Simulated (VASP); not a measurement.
# BiN (P2_1) in VASP: single point with PBEsol

Aim: the single point of BiN with PBEsol.

Everything below comes from runs of VASP 6.6.1. Logs are shortened: lines on timing, memory, paths and dates and some standing lists are left out, and cuts for length are marked.

### 1 The cell of the first run

It takes space group P2_1 (No. 4, monoclinic). Conventional cell: a = 3.874 Å, b = 10.956 Å, c = 3.874 Å, α = 90.00°, β = 90.00°, γ = 90.00°. Within 3.0 Å of Bi (site symmetry 1) lie 4 N at 2.30 to 2.45 Å. Bi (site symmetry 1) has 4 N at 2.26 to 2.50 Å within 3.0 Å. N (site symmetry 1) has 4 Bi at 2.26 to 2.50 Å within 3.0 Å. Within 3.0 Å of N (site symmetry 1) lie 4 Bi at 2.27 to 2.48 Å.

### 2 Single point, PBEsol (atoms displaced along a vibrational mode)

The input, INCAR:

```
PREC = Accurate ; ENCUT = 520
EDIFF = 1E-7 ; ISMEAR = 1
SIGMA = 0.15 ; LREAL = False
LASPH = True ; NELM = 60
ALGO = Normal ; ISIF = 2
LWAVE = False ; LCHARG = False
GGA = PS ; NBANDS = 50
```

The input, KPOINTS:

```
Automatic mesh
0
Gamma
  8 8 4
```

The input, POSCAR:

```
BiN
1.0
    0.0000000000     -2.7390331590     -2.7390331590
    0.0000000000      2.7390331590     -2.7390331590
   10.9561326360      0.0000000000      0.0000000000
Bi N
4 4
Direct
    0.4816117007      0.5073057026      0.2500000000
    0.5183882993      0.4926942974      0.7500000000
   -0.0245649075      0.0388255319      0.0000000000
    0.0245649075     -0.0388255319      0.5000000000
    0.0279340404      0.5777448441      0.8750000000
   -0.0279340404      0.4222551559      0.3750000000
    0.5588786269     -0.0315568551      0.6250000000
    0.4411213731      0.0315568551      0.1250000000
```

Potentials or basis: VASP PAW PBE potentials, release 64 (Bi_d, N).

Run with:

```
cat potpaw_PBE.64/Bi_d/POTCAR potpaw_PBE.64/N/POTCAR > POTCAR
mpirun -np 1 vasp_std > vasp.out
```

OUTCAR:

```text
PREC = Accurate
   ENCUT = 520
   EDIFF = 1E-7
   ISMEAR = 1
   LREAL = False
   LASPH = True
   NELM = 60
   ISIF = 2
   GGA = PS

 ion  position               nearest neighbor table
   1  0.482  0.507  0.250-   8 2.30   6 2.37   6 2.42   8 2.45   4 3.71   3 3.80   3 3.83   4 3.88
                             4 3.89
   2  0.518  0.493  0.750-   7 2.30   5 2.37   5 2.42   7 2.45   3 3.71   4 3.80   4 3.83   3 3.88
                             3 3.89
   3  0.975  0.039  0.000-   5 2.26   8 2.27   8 2.48   5 2.50   2 3.71   1 3.80   1 3.83   2 3.88
                             2 3.89
   4  0.025  0.961  0.500-   6 2.26   7 2.27   7 2.48   6 2.50   1 3.71   2 3.80   2 3.83   1 3.88
                             1 3.89
   5  0.028  0.578  0.875-   3 2.26   2 2.37   2 2.42   3 2.50
   6  0.972  0.422  0.375-   4 2.26   1 2.37   1 2.42   4 2.50
   7  0.559  0.968  0.625-   4 2.27   2 2.30   2 2.45   4 2.48
   8  0.441  0.032  0.125-   3 2.27   1 2.30   1 2.45   3 2.48

  LATTYP: Found a simple tetragonal cell.
 ALAT       =     3.8735778412
 C/A-ratio  =     2.8284271247

  Lattice vectors:

 A1 = (   0.0000000000,  -2.7390331590,  -2.7390331590)
 A2 = (   0.0000000000,   2.7390331590,  -2.7390331590)
 A3 = (  10.9561326360,   0.0000000000,   0.0000000000)

Analysis of symmetry for initial positions (statically):
=====================================================================
 Subroutine PRICEL returns:
 Original cell was already a primitive cell.

 Routine SETGRP: Setting up the symmetry group for a
 simple tetragonal supercell.

 Subroutine GETGRP returns: Found  2 space group operations
 (whereof  1 operations were pure point group operations)
 out of a pool of 16 trial point group operations.

The static configuration has the point symmetry C_1 .
 The point group associated with its full space group is C_2 .

Analysis of symmetry for dynamics (positions and initial velocities):
=====================================================================
 Subroutine PRICEL returns:
 Original cell was already a primitive cell.

 Routine SETGRP: Setting up the symmetry group for a
 simple tetragonal supercell.

 Subroutine GETGRP returns: Found  2 space group operations
 (whereof  1 operations were pure point group operations)
 out of a pool of 16 trial point group operations.

The dynamic configuration has the point symmetry C_1 .
 The point group associated with its full space group is C_2 .
[... 116 lines left out ...]
   NFREE  =      0    steps in history (QN), initial steepest desc. (CG)
   ISIF   =      2    stress and relaxation
   ISYM   =      2    0-nonsym 1-usesym 2-fastsym
   POTIM  = 0.5000    time-step for ionic-motion
   TEBEG  =    0.0;   TEEND  =   0.0 temperature during run
   PSTRESS=    0.0 pullay stress
   NELECT =      80.0000    total number of electrons
   NUPDOWN=      -1.0000    fix difference up-down
   EMIN   =  10.00;   EMAX   =-10.00  energy-range for DOS
   EFERMI =   0.00;   METHOD = LEGACY
   ISMEAR =     1;   SIGMA  =   0.15  broadening in eV -4-tet -1-fermi 0-gaus
   EFERMI_NEDOS =   21; number of points for ismear=-14 and -15
   IALGO  =     38    algorithm
   IMIX   =      4    mixing-type and parameters
     AMIX     =   0.40;   BMIX     =  1.00
     AMIX_MAG =   1.60;   BMIX_MAG =  1.00
  volume/ion in A,a.u.               =      20.55       138.67
  Fermi-wavevector in a.u.,A,eV,Ry     =   1.287689  2.433379 22.560393  1.658142
  Thomas-Fermi vector in A             =   2.419688
   LORBIT       =      0    0 simple, 1 ext, 2 COOP (PROOUT), +10 PAW based schemes
   GGA     = PS    functional components
   LHFCALC =     F    Hartree Fock is set to
   AEXX    =    0.0000 exact exchange contribution
   IVDW    =     0    specifies the selected vdW correction
   LEPSILON=     F    determine dielectric tensor
   LRPA    =     F    only Hartree local field effects (RPA)
 non-spin polarized calculation
 Methfessel and Paxton  Order N= 1 SIGMA  =   0.15
  energy-cutoff  :      520.00
  volume of cell :      164.39
 maximum number of plane-waves:      4460
 NGX is ok and might be reduce to    30
   NGX = 15   NGY = 15   NGZ = 41

 number of electron      80.0000001 magnetization

 Free energy of the ion-electron system (eV)
  ---------------------------------------------------
  ext. energy  EPLUGINS =         0.00000000
  ---------------------------------------------------
  free energy    TOTEN  =       -45.33949052 eV

  energy without entropy =      -45.33611191  energy(sigma->0) =      -45.33836432

 E-fermi :   6.5449     XC(G=0): -10.2396

 val. band max:        6.5368220001   @ k =   0.1250   0.0000   0.0000
 cond. band min:       6.5451134792   @ k =  -0.2500   0.3750   0.0000
 fundamental gap:      0.0082914791
 Fermi energy:         6.5448569457

 k-point     1 :       0.0000    0.0000    0.0000
  band No.  band energies     occupation
      1     -16.5246      2.00000
      2     -16.4947      2.00000
      3     -16.4645      2.00000
      4     -16.4442      2.00000
      5     -16.4431      2.00000
      6     -16.4345      2.00000
[... 1261 lines left out ...]
     49      10.9138      0.00000
     50      11.2409      0.00000

 [... further k-points ...]

------------------------ aborting loop because EDIFF is reached ----------------------------------------

  FORCE on cell =-STRESS in cart. coord.  units (eV):
  Direction    XX          YY          ZZ          XY          YZ          ZX
  --------------------------------------------------------------------------------------
  -------------------------------------------------------------------------------------
  Total       -0.5148680      0.1717226     -1.2821536      0.0000000     -0.1401512      0.0000000
  in kB       -5.0179303      1.6736176    -12.4959358      0.0000000     -1.3659210      0.0000000
  external PRESSURE =      -5.2800828 kB  Pullay stress =       0.0000000 kB

 VOLUME and BASIS-vectors are now :
 -----------------------------------------------------------------------------
  energy-cutoff  :      520.00
  volume of cell :      164.39
      direct lattice vectors                 reciprocal lattice vectors
     0.000000000 -2.739033159 -2.739033159     0.000000000 -0.182546165 -0.182546165
     0.000000000  2.739033159 -2.739033159     0.000000000  0.182546165 -0.182546165
    10.956132636  0.000000000  0.000000000     0.091273083  0.000000000  0.000000000

 POSITION                                       TOTAL-FORCE (eV/Angst)
 -----------------------------------------------------------------------------------
      2.73903      0.07038     -2.70868         0.179384      0.155235      0.262201
      8.21710     -0.07038     -2.76939         0.179384     -0.155235     -0.262201
      0.00000     -2.56540     -2.77809        -0.044044      0.571698     -0.186317
      5.47807      2.56540     -2.69997        -0.044044     -0.571698      0.186317
      9.58662      1.50595     -1.65897        -0.232098     -0.143860      0.199203
      4.10855     -1.50595     -3.81909        -0.232098      0.143860     -0.199203
      6.84758      1.12181     -4.18338         0.096758      0.139248      0.035886
      1.36952     -1.12181     -1.29468         0.096758     -0.139248     -0.035886
 -----------------------------------------------------------------------------------
    total drift:                                0.000022      0.000000      0.000000

  FREE ENERGIE OF THE ION-ELECTRON SYSTEM (eV)
  ---------------------------------------------------
  free  energy   TOTEN  =       -45.3394905172 eV

  energy  without entropy=      -45.3361119142  energy(sigma->0) =      -45.33836432
```

stdout:

```text
POSCAR found type information on POSCAR BiN
 POSCAR found :  2 types and       8 ions
 scaLAPACK will be used
 -----------------------------------------------------------------------------
|                                                                             |
|                                                                             |
|     You enforced a specific xc type in the INCAR file but a different       |
|     I HOPE YOU KNOW WHAT YOU ARE DOING!                                     |
|                                                                             |
 -----------------------------------------------------------------------------

 LDA part: xc-table for (Slater+PW92), standard interpolation
 POSCAR, INCAR and KPOINTS ok, starting setup
 FFT: planning ... GRIDC
 FFT: planning ... GRID_SOFT
 FFT: planning ... GRID
 WAVECAR not read
 entering main loop
```

It took 20 min on 1 thread of Intel Xeon Platinum 8259CL at 2.50GHz (Skylake/Cascade Lake), shared host; peak memory 0.67 GiB.

Results:

```
Free energy            : -45.3395 eV
Pressure               : -0.5 GPa
Largest force          : 0.603 eV/Å
Band gap on the k mesh : zero (bands 40 and 41 overlap by 0.67 eV)
```

Forces on the atoms (eV/Å):
```
Bi   0.179  0.155  0.262
Bi   0.179 -0.155 -0.262
Bi  -0.044  0.572 -0.186
Bi  -0.044 -0.572  0.186
N   -0.232 -0.144  0.199
N   -0.232  0.144 -0.199
N    0.097  0.139  0.036
N    0.097 -0.139 -0.036
```

Levels at points of the mesh, in eV from the Fermi level:
| k point | band 36 | band 37 | band 38 | band 39 | band 40 | band 41 | band 42 | band 43 | band 44 | band 45 |
| --- | --- | --- | --- | --- | --- | --- | --- | --- | --- | --- |
| (0.00, 0.00, 0.00) | -2.13 | -1.95 | -1.10 | -0.98 | -0.92 | -0.38 | 0.47 | 0.52 | 2.61 | 3.12 |
| (0.50, 0.00, 0.00) | -2.89 | -2.74 | -2.49 | -0.99 | -0.98 | 2.07 | 2.40 | 2.57 | 2.62 | 2.80 |
| (0.00, 0.50, 0.00) | -2.89 | -2.70 | -2.62 | -0.99 | -0.91 | 2.22 | 2.24 | 2.52 | 2.67 | 2.77 |
| (0.50, 0.50, 0.00) | -3.97 | -1.33 | -0.94 | -0.66 | -0.39 | 0.31 | 0.83 | 1.77 | 2.19 | 2.39 |
| (0.00, 0.00, 0.50) | -2.49 | -1.59 | -1.59 | -0.73 | -0.73 | -0.34 | -0.34 | 1.75 | 1.75 | 3.49 |
| (0.50, 0.00, 0.50) | -2.80 | -1.72 | -1.72 | -1.55 | -1.55 | 2.33 | 2.33 | 2.59 | 2.59 | 2.89 |
| (0.00, 0.50, 0.50) | -2.80 | -1.73 | -1.73 | -1.52 | -1.52 | 2.35 | 2.35 | 2.64 | 2.64 | 2.90 |
| (0.50, 0.50, 0.50) | -4.17 | -0.70 | -0.70 | -0.05 | -0.05 | 0.06 | 0.06 | 0.83 | 0.83 | 4.01 |

Caveat: the cell differs from its parent crystal (atoms displaced along a vibrational mode); the PAW data sets were made with another functional, which shifts forces and pressure a little; spin-orbit coupling is left out, which moves the levels of the heavy elements.
